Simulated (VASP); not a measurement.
Method: PBE GGA, VASP's PBE PAW potentials (set 64) (plane waves; VASP).

The input files of a VASP run:

**INCAR**
```
SYSTEM = ZnS
PREC = Accurate
ENCUT = 480
EDIFF = 1E-7
NELM = 100
ALGO = Normal
LREAL = .FALSE.
LASPH = .TRUE.
ISMEAR = 0
SIGMA = 0.05
GGA = PE
LMAXMIX = 4
LWAVE = .FALSE.
LCHARG = .FALSE.
ISIF = 2
```

**POSCAR**
```
ZnS
1
    1.9224926603    -3.3298549215     0.0000000000
    1.9224926603     3.3298549215     0.0000000000
    0.0000000000     0.0000000000     6.2991473197
Zn S
2 2
Direct
  0.6666670000   0.3333330000   0.5001177716
  0.3333330000   0.6666670000   0.0080553539
  0.6666670000   0.3333330000   0.8748822284
  0.3333330000   0.6666670000   0.3748822284
```

### KPOINTS
```
Automatic mesh
0
Gamma
6 6 4
0 0 0
```

POTCAR, in this order: Zn S (PBE.64 set). Program: vasp_std.

The resulting files:

### OUTCAR
```
 ion  position               nearest neighbor table
   1  0.667  0.333  0.500-   4 2.36   4 2.36   4 2.36   3 2.36
   2  0.333  0.667  0.008-   4 2.31   3 2.37   3 2.37   3 2.37
   3  0.667  0.333  0.875-   1 2.36   2 2.37   2 2.37   2 2.37
   4  0.333  0.667  0.375-   2 2.31   1 2.36   1 2.36   1 2.36
  LATTYP: Found a hexagonal cell.
 ALAT       =     3.8449852831
 C/A-ratio  =     1.6382760546
 Subroutine PRICEL returns:
 Original cell was already a primitive cell.
 Subroutine GETGRP returns: Found  6 space group operations
The static configuration has the point symmetry C_3v.
The dynamic configuration has the point symmetry C_3v.
 Subroutine INISYM returns: Found  6 space group operations
 Subroutine IBZKPT returns following result:
 Found     24 irreducible k-points:

 Following reciprocal coordinates:
            Coordinates               Weight
  0.000000  0.000000  0.000000      1.000000
  0.166667  0.000000  0.000000      6.000000
  0.333333 -0.000000  0.000000      6.000000
  0.500000  0.000000  0.000000      3.000000
  0.166667  0.166667  0.000000      6.000000
  0.333333  0.166667  0.000000     12.000000
  0.333333  0.333333  0.000000      2.000000
  0.000000  0.000000  0.250000      2.000000
  0.166667  0.000000  0.250000      6.000000
  0.000000  0.166667  0.250000      6.000000
  0.333333 -0.000000  0.250000      6.000000
 -0.000000  0.333333  0.250000      6.000000
  0.500000  0.000000  0.250000      6.000000
  0.166667  0.166667  0.250000     12.000000
  0.333333  0.166667  0.250000     12.000000
 -0.166667  0.500000  0.250000     12.000000
  0.333333  0.333333  0.250000      4.000000
  0.000000  0.000000  0.500000      1.000000
  0.166667  0.000000  0.500000      6.000000
  0.333333 -0.000000  0.500000      6.000000
  0.500000  0.000000  0.500000      3.000000
  0.166667  0.166667  0.500000      6.000000
  0.333333  0.166667  0.500000     12.000000
  0.333333  0.333333  0.500000      2.000000
   k-points           NKPTS =     24   k-points in BZ     NKDIM =     24   number of bands    NBANDS=     22
   number of dos      NEDOS =    301   number of ions     NIONS =      4
   total plane-waves  NPLWV =  37632
   dimension x,y,z NGX =    28 NGY =   28 NGZ =   48
   dimension x,y,z NGXF=    56 NGYF=   56 NGZF=   96
   ions per type =               2   2
   PREC   = accura    normal or accurate (medium, high low for compatibility)
   ISTART =      0    job   : 0-new  1-cont  2-samecut
   ICHARG =      2    charge: 1-file 2-atom 10-const
   ISPIN  =      1    spin polarized calculation?
   LNONCOLLINEAR =      F non collinear calculations
   LSORBIT =      F    spin-orbit coupling
   INIWAV =      1    electr: 0-lowe 1-rand  2-diag
   ENCUT  =  480.0 eV  35.28 Ry    5.94 a.u.   6.87  6.87 11.25*2*pi/ulx,y,z
   NELM   =    100;   NELMIN=  2; NELMDL= -5     # of ELM steps
   EDIFF  = 0.1E-06   stopping-criterion for ELM
   LREAL  =      F    real-space projection
   NLSPLINE    = F    spline interpolate recip. space projectors
   LMAXMIX     =    4 max onsite mixed and CHGCAR
   VOSKOWN=      0    Vosko Wilk Nusair interpolation
   EDIFFG = 0.1E-05   stopping-criterion for IOM
   NSW    =      0    number of steps for IOM
   NBLOCK =      1;   KBLOCK =      1    inner block; outer block
   IBRION =     -1    ionic relax: 0-MD 1-quasi-New 2-CG
   NFREE  =      0    steps in history (QN), initial steepest desc. (CG)
   ISIF   =      2    stress and relaxation
   ISYM   =      2    0-nonsym 1-usesym 2-fastsym
   TEIN   =    0.0    initial temperature
   TEBEG  =    0.0;   TEEND  =   0.0 temperature during run
   SMASS  =  -3.00    Nose mass-parameter (am)
   PSTRESS=    0.0 pullay stress
   NELECT =      36.0000    total number of electrons
...
```

**OSZICAR**
```
       N       E                     dE             d eps       ncg     rms          rms(c)
DAV:   1     0.227572046559E+03    0.22757E+03   -0.16843E+04  1056   0.187E+03
DAV:   2     0.669867160566E+01   -0.22087E+03   -0.21592E+03  1130   0.361E+02
DAV:   3    -0.140798406702E+02   -0.20779E+02   -0.20658E+02  1278   0.113E+02
DAV:   4    -0.145311247375E+02   -0.45128E+00   -0.45092E+00  1230   0.176E+01
DAV:   5    -0.145396508398E+02   -0.85261E-02   -0.85254E-02  1290   0.235E+00    0.966E+00
DAV:   6    -0.136624208442E+02    0.87723E+00   -0.20145E+00  1648   0.431E+01    0.752E+00
DAV:   7    -0.136980080334E+02   -0.35587E-01   -0.19898E+00  1152   0.810E+00    0.330E+00
DAV:   8    -0.136794915750E+02    0.18516E-01   -0.13218E-01  1418   0.503E+00    0.112E+00
DAV:   9    -0.136802041194E+02   -0.71254E-03   -0.20407E-02  1436   0.298E+00    0.278E-01
DAV:  10    -0.136804156798E+02   -0.21156E-03   -0.19082E-03  1210   0.638E-01    0.179E-01
DAV:  11    -0.136805774525E+02   -0.16177E-03   -0.17642E-04  1314   0.317E-01    0.693E-02
DAV:  12    -0.136806687270E+02   -0.91274E-04   -0.17654E-04  1146   0.206E-01    0.379E-02
DAV:  13    -0.136806684937E+02    0.23333E-06   -0.11802E-05  1314   0.386E-02    0.178E-02
DAV:  14    -0.136806695272E+02   -0.10336E-05   -0.22220E-06  1236   0.202E-02    0.115E-02
DAV:  15    -0.136806696014E+02   -0.74149E-07   -0.63137E-07  1266   0.137E-02
   1 F= -.13680670E+02 E0= -.13680670E+02  d E =-.157012E-16
```

### OUTCAR
```
------------------------ aborting loop because EDIFF is reached ----------------------------------------
  FORCE on cell =-STRESS in cart. coord.  units (eV):
  Direction    XX          YY          ZZ          XY          YZ          ZX
  --------------------------------------------------------------------------------------
  Total       -0.0507965     -0.0507965      0.4471446      0.0000000     -0.0000000      0.0000000
  in kB       -1.0091197     -1.0091196      8.8829419      0.0000000     -0.0000000      0.0000000
  external PRESSURE =       2.2882342 kB  Pullay stress =       0.0000000 kB
  volume of cell :       80.65
      direct lattice vectors                 reciprocal lattice vectors
     1.922492660 -3.329854921  0.000000000     0.260079016 -0.150156692  0.000000000
     1.922492660  3.329854921  0.000000000     0.260079016  0.150156692  0.000000000
     0.000000000  0.000000000  6.299147320     0.000000000  0.000000000  0.158751645
 POSITION                                       TOTAL-FORCE (eV/Angst)
 -----------------------------------------------------------------------------------
      1.92249     -1.10995      3.15032        -0.000000     -0.000000      0.097617
      1.92249      1.10995      0.05074         0.000000      0.000000     -0.386870
      1.92249     -1.10995      5.51101        -0.000000      0.000000      0.084610
      1.92249      1.10995      2.36144         0.000000     -0.000000      0.204643
 -----------------------------------------------------------------------------------
    total drift:                               -0.000000      0.000000      0.000672
  FREE ENERGIE OF THE ION-ELECTRON SYSTEM (eV)
  ---------------------------------------------------
  free  energy   TOTEN  =       -13.6806696014 eV

  energy  without entropy=      -13.6806696014  energy(sigma->0) =      -13.68066960
```
(Selected blocks of OUTCAR.)

File OUTCAR:
```
 val. band max:        1.9419216018   @ k =   0.0000   0.0000   0.0000

 cond. band min:       4.0048028446   @ k =   0.0000   0.0000   0.0000


 Fermi energy:         2.2196198619

 k-point     1 :       0.0000    0.0000    0.0000
  band No.  band energies     occupation
      1     -11.1044      2.00000
      2     -10.1756      2.00000
      3      -4.3632      2.00000
      4      -4.3484      2.00000
      5      -4.3484      2.00000
      6      -4.2014      2.00000
      7      -4.2014      2.00000
      8      -3.9250      2.00000
      9      -3.9250      2.00000
     10      -3.8226      2.00000
     11      -3.8226      2.00000
     12      -3.6858      2.00000
     13      -3.3061      2.00000
     14       1.0477      2.00000
     15       1.0478      2.00000
     16       1.8284      2.00000
     17       1.9419      2.00000
     18       1.9419      2.00000
     19       4.0048      0.00000
     20       5.0158      0.00000
     21       8.2479      0.00000
     22       8.2479      0.00000

 k-point     2 :       0.1667    0.0000    0.0000
  band No.  band energies     occupation
      1     -10.9317      2.00000
      2     -10.0824      2.00000
      3      -4.3556      2.00000
      4      -4.3228      2.00000
      5      -4.3132      2.00000
      6      -4.1869      2.00000
      7      -4.1596      2.00000
      8      -3.9502      2.00000
      9      -3.9219      2.00000
     10      -3.8765      2.00000
     11      -3.8157      2.00000
     12      -3.6445      2.00000
     13      -3.0540      2.00000
     14      -0.1215      2.00000
     15       0.6490      2.00000
     16       0.6744      2.00000
     17       1.5891      2.00000
     18       1.7351      2.00000
     19       5.1440      0.00000
     20       5.9471      0.00000
     21       7.7121      0.00000
     22       8.6679      0.00000

 k-point     3 :       0.3333   -0.0000    0.0000
  band No.  band energies     occupation
      1     -10.5216      2.00000
...
```

The compound is ZnS in the wurtzite structure, the high-temperature form. This cell was strained or had an atom moved on purpose.
